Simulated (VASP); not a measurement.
## Which face does Na expose?

How do surface energy, work function and relaxation of Na depend on the face?

Program: VASP 6.6.1. Level of theory: PBEsol; plane waves and PAW (Na). Results are calculated unless marked as measured.

## (1) The starting structure

The structure is cubic, space group Im-3m (No. 229). The conventional cell has a = 4.230 Å, b = 4.230 Å, c = 4.230 Å, α = 90.00°, β = 90.00°, γ = 90.00°. Na has 8 Na at 3.66 Å nearest.

As a file:

```xyz
1
Lattice="-2.1150 2.1150 2.1150 2.1150 -2.1150 2.1150 2.1150 2.1150 -2.1150" Properties=species:S:1:pos:R:3 pbc="T T T"
Na    0.0000    0.0000    0.0000
```

## (2) The bulk reference, job relaxation, k-mesh 13×13×13

The bulk crystal is relaxed first, so that the slabs are cut at this functional's lattice.

The input, INCAR:

```
SYSTEM = Na
PREC = Accurate
ENCUT = 420
EDIFF = 1E-06
NELM = 120
ISMEAR = 1
SIGMA = 0.15
LREAL = .FALSE.
ALGO = Normal
GGA = PS
NBANDS = 6
LORBIT = 11
LWAVE = .FALSE.
LCHARG = .FALSE.
KPAR = 4
IBRION = 2
NSW = 30
ISIF = 3
EDIFFG = -0.01
POTIM = 0.4
```

The input, POSCAR:

```
Na
1.0
   -2.1150000000      2.1150000000      2.1150000000
    2.1150000000     -2.1150000000      2.1150000000
    2.1150000000      2.1150000000     -2.1150000000
Na
1
Direct
    0.0000000000      0.0000000000      0.0000000000
```

The input, KPOINTS:

```
Automatic mesh
0
Gamma
13 13 13
0 0 0
```

Potentials, in the order of the species: Na (PBE family, release 64).

Command:

```
mpirun -np 4 vasp_std
```

Output:

```text
[banner, memory and clock lines left out]
running    4 mpi-ranks, on    1 nodes
 distrk:  each k-point on    1 cores,    4 groups
 distr:  one band on    1 cores,    1 groups

 POSCAR found type information on POSCAR Na
 POSCAR found :  1 types and       1 ions
|                                                                             |
|               ----> ADVICE to this user running VASP <----                  |
|                                                                             |
|     You enforced a specific xc type in the INCAR file but a different       |
|     [... a line on the potential file left out ...]
|     I HOPE YOU KNOW WHAT YOU ARE DOING!                                     |
|                                                                             |

 LDA part: xc-table for (Slater+PW92), standard interpolation
 POSCAR, INCAR and KPOINTS ok, starting setup
 FFT: planning ... GRIDC
 FFT: planning ... GRID_SOFT
 FFT: planning ... GRID
 WAVECAR not read
 entering main loop
       N       E                     dE             d eps       ncg     rms          rms(c)
DAV:   1    -0.118775221110E+01   -0.11878E+01   -0.11281E+02  1008   0.409E+01
DAV:   2    -0.139288247666E+01   -0.20513E+00   -0.18943E+00  1350   0.454E+00
DAV:   3    -0.139403070264E+01   -0.11482E-02   -0.11433E-02  1332   0.385E-01
DAV:   4    -0.139403478937E+01   -0.40867E-05   -0.40868E-05  1350   0.184E-02
DAV:   5    -0.139403481651E+01   -0.27139E-07   -0.27166E-07  1374   0.110E-03    0.217E-01
DAV:   6    -0.139373663141E+01    0.29819E-03   -0.28610E-05  1134   0.352E-02    0.145E-01
DAV:   7    -0.139328281762E+01    0.45381E-03   -0.91184E-05  1062   0.657E-02    0.850E-03
DAV:   8    -0.139328112819E+01    0.16894E-05   -0.21343E-06  1554   0.553E-03    0.199E-03
DAV:   9    -0.139328111178E+01    0.16405E-07   -0.12196E-07  1074   0.126E-03
   1 F= -.13932811E+01 E0= -.13931639E+01  d E =-.139328E+01
 curvature:   0.00 expect dE= 0.000E+00 dE for cont linesearch  0.000E+00
 trial: gam= 0.00000 g(F)=  0.101E-65 g(S)=  0.661E-03 ort = 0.000E+00 (trialstep = 0.100E+01)
 search vector abs. value=  0.661E-03
 bond charge predicted
       N       E                     dE             d eps       ncg     rms          rms(c)
DAV:   1    -0.139387837987E+01   -0.59725E-03   -0.33001E-04  1110   0.575E-02    0.345E-03
DAV:   2    -0.139387897842E+01   -0.59855E-06   -0.55712E-06  1272   0.857E-03
   2 F= -.13938790E+01 E0= -.13937623E+01  d E =-.597867E-03
[...]
3 F= -.13948835E+01 E0= -.13947682E+01  d E =-.160244E-02
 curvature:  -2.39 expect dE=-0.618E-04 dE for cont linesearch -0.618E-04
 ZBRENT: extrapolating
 opt :   4.9748  next Energy=    -1.394947 (dE=-0.167E-02)
 bond charge predicted
       N       E                     dE             d eps       ncg     rms          rms(c)
DAV:   1    -0.139494365411E+01   -0.60335E-04   -0.32073E-04  1092   0.574E-02    0.332E-03
DAV:   2    -0.139494427744E+01   -0.62333E-06   -0.55450E-06  1242   0.851E-03
   4 F= -.13949443E+01 E0= -.13948292E+01  d E =-.166317E-02
 curvature:  -2.46 expect dE=-0.590E-07 dE for cont linesearch -0.590E-07
 trial: gam= 0.00000 g(F)=  0.275E-66 g(S)=  0.239E-07 ort =-0.398E-05 (trialstep = 0.179E+01)
 search vector abs. value=  0.240E-07
 reached required accuracy - stopping structural energy minimisation
```

It took 5.6 s on 4 MPI ranks of AMD EPYC 7R43, shared host; peak memory 0.41 GiB; 20 s of CPU time.

Lines that name or quote the potential files are left out of all logs, and their timing lines are given in words.

OUTCAR, selected parts (step 2):

```text
ion  position               nearest neighbor table
   1  0.000  0.000  0.000-

  LATTYP: Found a body centered cubic cell.
 ALAT       =     4.2300000000

 Subroutine GETGRP returns: Found 48 space group operations
 (whereof 48 operations were pure point group operations)

The static configuration has the point symmetry O_h .

 Found     84 irreducible k-points:

   k-points           NKPTS =     84   k-points in BZ     NKDIM =     84   number of bands    NBANDS=      6

   dimension x,y,z NGX =    24 NGY =   24 NGZ =   24
   dimension x,y,z NGXF=    48 NGYF=   48 NGZF=   48

   ENCUT  =  420.0 eV  30.87 Ry    5.56 a.u.   6.12  6.12  6.12*2*pi/ulx,y,z

   NELECT =       1.0000    total number of electrons

 k-points in reciprocal lattice and weights: Automatic mesh
   0.00000000  0.00000000  0.00000000       0.000
   0.07692308  0.00000000  0.00000000       0.005
   0.15384615  0.00000000  0.00000000       0.005
   0.23076923  0.00000000  0.00000000       0.005
   0.30769231  0.00000000  0.00000000       0.005
   0.38461538  0.00000000  0.00000000       0.005
   0.46153846  0.00000000  0.00000000       0.005
   0.07692308  0.07692308  0.00000000       0.011
   0.15384615  0.07692308  0.00000000       0.022
[...]
-0.46153846 -0.46153846  0.38461538       0.004
  -0.46153846  0.46153846  0.46153846       0.003

 average (electrostatic) potential at core
       1 -43.5227

 E-fermi :   0.6550

 k-point     1 :       0.0000    0.0000    0.0000
  band No.  band energies     occupation
      1      -2.6975      2.00000
      2      12.4882      0.00000
      3      12.4882      0.00000
      4      12.4882      0.00000
      5      13.5133      0.00000
      6      13.5133      0.00000

 k-point     2 :       0.0769    0.0000    0.0000
  band No.  band energies     occupation
      1      -2.5925      2.00000
      2      11.1094      0.00000
      3      11.8355      0.00000
      4      12.0069      0.00000
      5      12.6339      0.00000
      6      12.9308      0.00000

 k-point     3 :       0.1538    0.0000    0.0000
  band No.  band energies     occupation
      1      -2.2783      2.00000
      2       9.0884      0.00000
      3      10.9147      0.00000
      4      11.3084      0.00000
      5      11.7428      0.00000
      6      12.5477      0.00000

  Total        0.0004548      0.0004548      0.0004548      0.0000000      0.0000000     -0.0000000
  in kB        0.0201172      0.0201172      0.0201172      0.0000000      0.0000000     -0.0000000
  external PRESSURE =       0.0201172 kB  Pullay stress =       0.0000000 kB

  energy-cutoff  :      420.00
  volume of cell :       36.22
      direct lattice vectors                 reciprocal lattice vectors
    -2.084307724  2.084307724  2.084307724     0.000000000  0.239887803  0.239887803
     2.084307724 -2.084307724  2.084307724     0.239887803  0.000000000  0.239887803
     2.084307724  2.084307724 -2.084307724     0.239887803  0.239887803  0.000000000

 POSITION                                       TOTAL-FORCE (eV/Angst)
 -----------------------------------------------------------------------------------
     -0.00000      0.00000      0.00000         0.000000     -0.000000     -0.000000
 -----------------------------------------------------------------------------------
    total drift:                               -0.000000      0.000000      0.000000

  FREE ENERGIE OF THE ION-ELECTRON SYSTEM (eV)
  ---------------------------------------------------
  free  energy   TOTEN  =        -1.3949442774 eV

  energy  without entropy=       -1.3945990260  energy(sigma->0) =       -1.39482919

 reached required accuracy - stopping structural energy minimisation

 total charge
# of ion       s       p       d       tot
------------------------------------------
    1        0.096   0.026   0.000   0.122

[... 3 further parts left out ...]
```

This run has no spin polarisation. Its electron count is odd, so without a moment it is a metal by construction. The PAW data sets were made with PBE, which is usual practice but a small mismatch for other functionals. The data set Na keeps the semicore shell frozen, which is cheaper and a little less accurate. The run keeps the 48 symmetry operations of its start, so it cannot find a distortion of lower symmetry.

Relaxation path:

| step | energy less that of the first step (eV) | largest force (eV/Å) | pressure (GPa) | volume (Å³) |
| --- | --- | --- | --- | --- |
| 1 | 0.0000 | 0.0000 | -0.32 | 37.84 |
| 2 | -0.0006 | 0.0000 | -0.26 | 37.51 |
| 3 | -0.0016 | 0.0000 | -0.07 | 36.53 |
| 4 | -0.0017 | 0.0000 | 0.00 | 36.22 |

| conventional cell, symmetrised | before | after | change |
| --- | --- | --- | --- |
| a (Å) | 4.230 | 4.169 | -1.5 % |
| b (Å) | 4.230 | 4.169 | -1.5 % |
| c (Å) | 4.230 | 4.169 | -1.5 % |
| volume (Å³/atom) | 37.84 | 36.22 | -4.3 % |

The relaxed structure:

```
Na
1.0
    -2.08431    2.08431    2.08431
     2.08431   -2.08431    2.08431
     2.08431    2.08431   -2.08431
Na
1
Direct
  0.00000 0.00000 0.00000
```

This step gave:

* electronic cycles: 16
* electrons: 1
* free energy (TOTEN): -1.395 eV
* energy at zero smearing: -1.395 eV
* Fermi energy: 0.655 eV
* metallic: yes

The run ended after 4 ionic steps, 0.002 eV below its first step, once forces and stress met EDIFFG = -0.01.

Energy at zero smearing: -1.39483 eV.

## (3) The bulk reference, job self-consistent run, k-mesh 16×16×16

The input, INCAR:

```
SYSTEM = Na
PREC = Normal
ENCUT = 320
EDIFF = 1E-06
NELM = 120
ISMEAR = 1
SIGMA = 0.15
LREAL = .FALSE.
ALGO = Fast
GGA = PS
NBANDS = 6
LORBIT = 11
LWAVE = .FALSE.
LCHARG = .FALSE.
KPAR = 4
```

The input, POSCAR:

```
Na
1.0
   -2.0843077238      2.0843077238      2.0843077238
    2.0843077238     -2.0843077238      2.0843077238
    2.0843077238      2.0843077238     -2.0843077238
Na
1
Direct
    0.0000000000      0.0000000000      0.0000000000
```

The input, KPOINTS:

```
Automatic mesh
0
Gamma
16 16 16
0 0 0
```

Command:

```
mpirun -np 4 vasp_std
```

Output:

```text
[banner, memory and clock lines left out]
running    4 mpi-ranks, on    1 nodes
 distrk:  each k-point on    1 cores,    4 groups
 distr:  one band on    1 cores,    1 groups

 POSCAR found type information on POSCAR Na
 POSCAR found :  1 types and       1 ions
 [... a notice as in an earlier step ...]

 LDA part: xc-table for (Slater+PW92), standard interpolation
 POSCAR, INCAR and KPOINTS ok, starting setup
 FFT: planning ... GRIDC
 FFT: planning ... GRID_SOFT
 FFT: planning ... GRID
 WAVECAR not read
 entering main loop
       N       E                     dE             d eps       ncg     rms          rms(c)
DAV:   1    -0.121499206860E+01   -0.12150E+01   -0.95996E+01  1740   0.304E+01
DAV:   2    -0.139653959410E+01   -0.18155E+00   -0.16630E+00  2316   0.441E+00
DAV:   3    -0.139744324637E+01   -0.90365E-03   -0.90269E-03  2160   0.336E-01
DAV:   4    -0.139744626068E+01   -0.30143E-05   -0.30143E-05  2430   0.158E-02
DAV:   5    -0.139744628882E+01   -0.28139E-07   -0.28107E-07  2142   0.833E-04    0.219E-01
RMM:   6    -0.139705457316E+01    0.39172E-03   -0.21688E-05  1743   0.296E-02    0.146E-01
RMM:   7    -0.139654850289E+01    0.50607E-03   -0.64180E-05  1769   0.539E-02    0.802E-03
RMM:   8    -0.139654548032E+01    0.30226E-05   -0.22241E-06  1818   0.758E-03    0.195E-03
RMM:   9    -0.139654527546E+01    0.20487E-06   -0.64032E-07  1973   0.371E-03
   1 F= -.13965453E+01 E0= -.13965021E+01  d E =-.129445E-03
```

The job ended after 2.4 s (4 MPI ranks; peak memory 0.31 GiB).

OUTCAR, selected parts (step 3):

```text
  LATTYP: Found a body centered cubic cell.
 ALAT       =     4.1686154476

The static configuration has the point symmetry O_h .

 Found    145 irreducible k-points:

   k-points           NKPTS =    145   k-points in BZ     NKDIM =    145   number of bands    NBANDS=      6

   dimension x,y,z NGX =    16 NGY =   16 NGZ =   16
   dimension x,y,z NGXF=    32 NGYF=   32 NGZF=   32

   ENCUT  =  320.0 eV  23.52 Ry    4.85 a.u.   5.27  5.27  5.27*2*pi/ulx,y,z

   NELECT =       1.0000    total number of electrons

 E-fermi :   0.6214

 k-point     1 :       0.0000    0.0000    0.0000
  band No.  band energies     occupation
      1      -2.6978      2.00000
      2      12.4880      0.00000
      3      12.4880      0.00000
      4      12.4880      0.00000
      5      13.5131      0.00000
      6      13.5131      0.00000

 k-point     2 :       0.0625    0.0000    0.0000
  band No.  band energies     occupation
      1      -2.6285      2.00000
      2      11.4813      0.00000
      3      12.0086      0.00000
      4      12.1368      0.00000
      5      12.8184      0.00000
      6      12.9987      0.00000

  Total       -0.0002810     -0.0002810     -0.0002810      0.0000000     -0.0000000      0.0000000
  in kB       -0.0124290     -0.0124290     -0.0124290      0.0000000     -0.0000000      0.0000000
  external PRESSURE =      -0.0124290 kB  Pullay stress =       0.0000000 kB

  energy-cutoff  :      320.00
  volume of cell :       36.22
      direct lattice vectors                 reciprocal lattice vectors
    -2.084307724  2.084307724  2.084307724     0.000000000  0.239887803  0.239887803
     2.084307724 -2.084307724  2.084307724     0.239887803  0.000000000  0.239887803
     2.084307724  2.084307724 -2.084307724     0.239887803  0.239887803  0.000000000

 POSITION                                       TOTAL-FORCE (eV/Angst)
 -----------------------------------------------------------------------------------
      0.00000      0.00000      0.00000        -0.000000     -0.000000      0.000000
 -----------------------------------------------------------------------------------
    total drift:                                0.000000     -0.000000     -0.000000

  FREE ENERGIE OF THE ION-ELECTRON SYSTEM (eV)
  ---------------------------------------------------
  free  energy   TOTEN  =        -1.3965452755 eV

  energy  without entropy=       -1.3964158305  energy(sigma->0) =       -1.39650213

[... 3 parts as in an earlier step ...]

[... 6 further parts left out ...]
```

This step gave:

* electronic cycles: 9
* free energy (TOTEN): -1.397 eV
* Fermi energy: 0.6214 eV

Energy at zero smearing: -1.39650 eV.

The run ends at a pressure of 0.00 GPa.

(Part 1 of 4 ends here.)

[Lines on the potential files, build, host, timing and source positions are cut from VASP's logs without a mark.]

[Logs are printed without paths, hosts, clocks, repeated set-up lines and the standing remarks that a program may print on its own settings, such as how far it seeks lower states.]

[Hosts, paths, dates, database ids (printed as entryN), source tags and the programs' standing remarks are cut or masked in the printed files.]

[Runs that stopped without an error message from VASP are left out.]

[In band tables of VASP the shares of atoms and orbitals are scaled to a sum of 1 inside the atoms' spheres.]
